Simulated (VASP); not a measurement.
Output of a VASP run:

### OUTCAR
```
 ion  position               nearest neighbor table
   1  0.000  0.000  0.000-   2 2.87   2 2.87   2 2.87   2 2.87   2 2.87   2 2.87
   2  0.500  0.500  0.500-   1 2.87   1 2.87   1 2.87   1 2.87   1 2.87   1 2.87
  LATTYP: Found a face centered cubic cell.
 ALAT       =     5.7498715610
 Subroutine PRICEL returns:
 Original cell was already a primitive cell.
 Subroutine GETGRP returns: Found 48 space group operations
The static configuration has the point symmetry O_h .
The dynamic configuration has the point symmetry O_h .
 Subroutine INISYM returns: Found 48 space group operations
 Subroutine IBZKPT returns following result:
 Found     29 irreducible k-points:

 Following reciprocal coordinates:
            Coordinates               Weight
  0.000000  0.000000  0.000000      1.000000
  0.125000  0.000000  0.000000      8.000000
  0.250000  0.000000  0.000000      8.000000
  0.375000  0.000000  0.000000      8.000000
  0.500000  0.000000  0.000000      4.000000
  0.125000  0.125000  0.000000      6.000000
  0.250000  0.125000  0.000000     24.000000
  0.375000  0.125000  0.000000     24.000000
  0.500000  0.125000  0.000000     24.000000
 -0.375000  0.125000  0.000000     24.000000
 -0.250000  0.125000  0.000000     24.000000
 -0.125000  0.125000  0.000000     12.000000
  0.250000  0.250000  0.000000      6.000000
  0.375000  0.250000  0.000000     24.000000
  0.500000  0.250000  0.000000     24.000000
 -0.375000  0.250000  0.000000     24.000000
 -0.250000  0.250000  0.000000     12.000000
  0.375000  0.375000  0.000000      6.000000
  0.500000  0.375000  0.000000     24.000000
 -0.375000  0.375000  0.000000     12.000000
  0.500000  0.500000  0.000000      3.000000
  0.375000  0.250000  0.125000     24.000000
  0.500000  0.250000  0.125000     48.000000
 -0.375000  0.250000  0.125000     24.000000
  0.500000  0.375000  0.125000     24.000000
 -0.375000  0.375000  0.125000     48.000000
 -0.250000  0.375000  0.125000     24.000000
 -0.375000  0.500000  0.125000     12.000000
 -0.250000  0.500000  0.250000      6.000000
   k-points           NKPTS =     29   k-points in BZ     NKDIM =     29   number of bands    NBANDS=     11
   number of dos      NEDOS =    301   number of ions     NIONS =      2
   total plane-waves  NPLWV =  27000
   dimension x,y,z NGX =    30 NGY =   30 NGZ =   30
   dimension x,y,z NGXF=    60 NGYF=   60 NGZF=   60
   ions per type =               1   1
   PREC   = accura    normal or accurate (medium, high low for compatibility)
   ISTART =      0    job   : 0-new  1-cont  2-samecut
   ICHARG =      2    charge: 1-file 2-atom 10-const
   ISPIN  =      1    spin polarized calculation?
   LNONCOLLINEAR =      F non collinear calculations
   LSORBIT =      F    spin-orbit coupling
   INIWAV =      1    electr: 0-lowe 1-rand  2-diag
   ENCUT  =  520.0 eV  38.22 Ry    6.18 a.u.   7.56  7.56  7.56*2*pi/ulx,y,z
   NELM   =    100;   NELMIN=  2; NELMDL= -5     # of ELM steps
   EDIFF  = 0.1E-06   stopping-criterion for ELM
   LREAL  =      F    real-space projection
   NLSPLINE    = F    spline interpolate recip. space projectors
   LMAXMIX     =    6 max onsite mixed and CHGCAR
   VOSKOWN=      0    Vosko Wilk Nusair interpolation
   EDIFFG = 0.1E-05   stopping-criterion for IOM
   NSW    =      0    number of steps for IOM
   NBLOCK =      1;   KBLOCK =      1    inner block; outer block
   IBRION =     -1    ionic relax: 0-MD 1-quasi-New 2-CG
   NFREE  =      0    steps in history (QN), initial steepest desc. (CG)
   ISIF   =      2    stress and relaxation
   ISYM   =      2    0-nonsym 1-usesym 2-fastsym
   TEIN   =    0.0    initial temperature
   TEBEG  =    0.0;   TEEND  =   0.0 temperature during run
   SMASS  =  -3.00    Nose mass-parameter (am)
   PSTRESS=    0.0 pullay stress
   NELECT =      14.0000    total number of electrons
   EFERMI =   0.00;   METHOD = LEGACY
   ISMEAR =     0;   SIGMA  =   0.05  broadening in eV -4-tet -1-fermi 0-gaus
   IALGO  =     38    algorithm
...
```

### OSZICAR
```
       N       E                     dE             d eps       ncg     rms          rms(c)
DAV:   1     0.685695557572E+02    0.68570E+02   -0.59345E+03   678   0.112E+03
DAV:   2    -0.532497602376E+01   -0.73895E+02   -0.69593E+02   953   0.291E+02
DAV:   3    -0.107748866965E+02   -0.54499E+01   -0.53597E+01  1023   0.637E+01
DAV:   4    -0.108535842931E+02   -0.78698E-01   -0.78553E-01  1022   0.668E+00
DAV:   5    -0.108546237208E+02   -0.10394E-02   -0.10389E-02   954   0.760E-01    0.159E+01
DAV:   6    -0.105788485287E+02    0.27578E+00   -0.81778E-01  1028   0.570E+00    0.109E+01
DAV:   7    -0.105965813043E+02   -0.17733E-01   -0.19479E-01  1097   0.303E+00    0.288E+00
DAV:   8    -0.105959617028E+02    0.61960E-03   -0.30563E-02  1036   0.122E+00    0.117E-01
DAV:   9    -0.105962684382E+02   -0.30674E-03   -0.80186E-04   822   0.251E-01    0.106E-01
DAV:  10    -0.105965609990E+02   -0.29256E-03   -0.44973E-04   802   0.159E-01    0.706E-02
DAV:  11    -0.105965528883E+02    0.81107E-05   -0.59608E-05  1065   0.619E-02    0.188E-02
DAV:  12    -0.105965536254E+02   -0.73712E-06   -0.28512E-06   819   0.140E-02    0.162E-02
DAV:  13    -0.105965537916E+02   -0.16623E-06   -0.41509E-07   908   0.634E-03    0.391E-03
DAV:  14    -0.105965538304E+02   -0.38771E-07   -0.12632E-07   642   0.304E-03
   1 F= -.11239841E+02 E0= -.11239841E+02  d E =-.305636E-12
```

File OUTCAR:
```
------------------------ aborting loop because EDIFF is reached ----------------------------------------
  Edisp (eV):   -0.64329
  FORCE on cell =-STRESS in cart. coord.  units (eV):
  Direction    XX          YY          ZZ          XY          YZ          ZX
  --------------------------------------------------------------------------------------
  Total       0.61712     0.61712     0.61712     0.00000    -0.00000    -0.00000
  in kB      20.80506    20.80506    20.80506     0.00000    -0.00000    -0.00000
  external pressure =       20.81 kB  Pullay stress =        0.00 kB
  volume of cell :       47.52
      direct lattice vectors                 reciprocal lattice vectors
     0.000000000  2.874935780  2.874935780    -0.173916928  0.173916928  0.173916928
     2.874935780  0.000000000  2.874935780     0.173916928 -0.173916928  0.173916928
     2.874935780  2.874935780  0.000000000     0.173916928  0.173916928 -0.173916928
  FREE ENERGIE OF THE ION-ELECTRON SYSTEM (eV)
  ---------------------------------------------------
  free  energy   TOTEN  =       -11.2398406179 eV

  energy  without entropy=      -11.2398406179  energy(sigma->0) =      -11.23984062
```
(Selected blocks of OUTCAR.)

POSCAR:
```
EuS
1
    0.0000000000     2.8749357805     2.8749357805
    2.8749357805     0.0000000000     2.8749357805
    2.8749357805     2.8749357805     0.0000000000
Eu S
1 1
Direct
  0.0000000000   0.0000000000   0.0000000000
  0.5000000000   0.5000000000   0.5000000000
```

### Question
Reconstruct the remaining input files.

### Answer
One answer among several that fit: the input of the run itself, PBE GGA with D4 dispersion, plane waves, VASP's PBE PAW potentials (set 64).

File KPOINTS:
```
Automatic mesh
0
G
 8 8 8
0 0 0
```

INCAR:
```
SIGMA = 0.05
GGA = PE
EDIFF = 1E-7   # SCF stop (eV)
SYSTEM = EuS
IVDW = 13   # D4
LREAL = .False.
LWAVE = .False.
ALGO = Normal   # blocked Davidson
LCHARG = .False.
LASPH = .True.
ENCUT = 520
PREC = Accurate
LMAXMIX = 6   # l cut-off of mixed one-centre charges
ISIF = 2   # forces and stress, cell fixed
NELM = 100   # most electronic steps
ISMEAR = 0   # Gaussian
```

POTCAR, in this order: Eu_2 S (PBE.64 set). Program: vasp_std.

The 4f electrons are frozen in the core of the lanthanide potential, so 4f levels, which can set the real gap, and their magnetism are missing.

The compound is EuS in the rock salt structure. This cell is one point of a volume scan, at 0.97 of the reference volume.
